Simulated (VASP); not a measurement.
Input:

```
Fe3Ga
1.0
    0.00000     2.89160     2.89160
    2.89160     0.00000     2.89160
    2.89160     2.89160     0.00000
Ga Fe
1 3
Direct
  0.00000   0.00000   0.00000
  0.50000   0.50000   0.50000
  0.75000   0.75000   0.75000
  0.25000   0.25000   0.25000
```

All values below come from PBE GGA + U (Dudarev), VASP's PBE PAW potentials (set 64) (plane waves; VASP 6.6.1). Numerical set-up: 400 eV cut-off, 8×8×8 Γ-centred mesh, first-order Methfessel-Paxton smearing of 0.10 eV, potentials Ga_d Fe, U − J: Fe 5.00 eV.

The run has a spin-polarised start.

Q: Estimate the cell moment, energy per atom (σ→0), pressure.

A: 
```json
{
  "cell_moment": "8.99 μB",
  "energy per atom (σ→0)": "-4.206 eV/atom",
  "pressure": "15.96 GPa"
}
```

Q: Give the moment on each site (PAW-sphere projection).

A: 
| site | moment (μB) |
|---|---|
| Ga1 | -0.14 |
| Fe2 | 2.87 |
| Fe3 | 3.27 |
| Fe4 | 3.27 |

Of the total energies, only differences between runs with the same potentials and settings are physical.

The structure comes from a computed database's GaFe3 entry (Fm-3m); how it stands against other phases isn't given here. The cell was not relaxed at this level, and the pressure is that of this fixed cell. A U of 5 eV on Fe is of the size used for iron oxides; in a metallic alloy such as this one it is too large and overstates the Fe moments, so these values show the effect of U rather than the real alloy. The run is one of a series of settings (LDAU = .TRUE., LDAUJ = 0 0, LDAUL = -1 2, LDAUTYPE = 2, LDAUU = 0 5.0 against the base run), some of them coarse on purpose.
